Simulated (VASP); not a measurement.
Input of a VASP 6.6.1 run:

The input INCAR:

```
SYSTEM = CuF
PREC     = Accurate       ! precision mode
ENCUT    = 600            ! plane-wave cutoff, eV
EDIFF    = 1E-6           ! SCF threshold, eV
ISMEAR   = 0              ! smearing method
SIGMA    = 0.05           ! smearing width, eV
LREAL    = .FALSE.        ! projectors in reciprocal space
LASPH    = .TRUE.         ! aspherical terms in the spheres
NELM     = 100            ! most SCF steps
ALGO     = Normal         ! electronic algorithm
ISIF     = 3              ! what is computed and relaxed
LWAVE    = .FALSE.        ! write WAVECAR
LCHARG   = .FALSE.        ! write CHGCAR
GGA      = PE             ! functional
IBRION   = 2              ! ionic algorithm
NSW      = 40             ! ionic steps
EDIFFG   = -0.01          ! ionic threshold
```

File KPOINTS:

```
Automatic mesh
0
G
  11 11 8
  0 0 0
```

The input POSCAR:

```
CuF
1.0
    2.4710065500      0.0000000000      0.0000000000
    0.0000000000      2.4710065500      0.0000000000
    0.0000000000      0.0000000000      3.4165013900
Cu F
1 1
Direct
    0.0000000000      0.0000000000      0.0000000000
    0.5000000000      0.5000000000      0.5000000000
```

Potentials or basis: VASP PAW PBE potentials, release 64 (Cu, F).

Command:

```console
$ cat potpaw_PBE.64/Cu/POTCAR potpaw_PBE.64/F/POTCAR > POTCAR
$ mpirun -np 1 vasp_std > vasp.out
```

(1) Predict the space group after relaxing (to 0.05 Å).

(2) What does it give for the band gap on the k mesh?

(3) What does it give for the relaxed cell?

(4) Estimate the relaxed volume.

## Answers

(1) Pm-3m (No. 221).

(2) none (metal or under the smearing width).

(3) a = 2.776 Å, b = 2.776 Å, c = 2.817 Å, α = 90.00°, β = 90.00°, γ = 90.00°.

(4) 10.86 Å³/atom.

Caveat: the run has no spin polarisation; semilocal functionals often make such compounds metallic where correlation or magnetic order opens a gap, which also shifts bond lengths.

Cost: the PBE cell relaxation behind this (2 atoms in its input) needed 5.6 min of wall time on one MPI rank of Intel Xeon Platinum 8259CL (Skylake/Cascade Lake). The host was shared, so the time is rough.
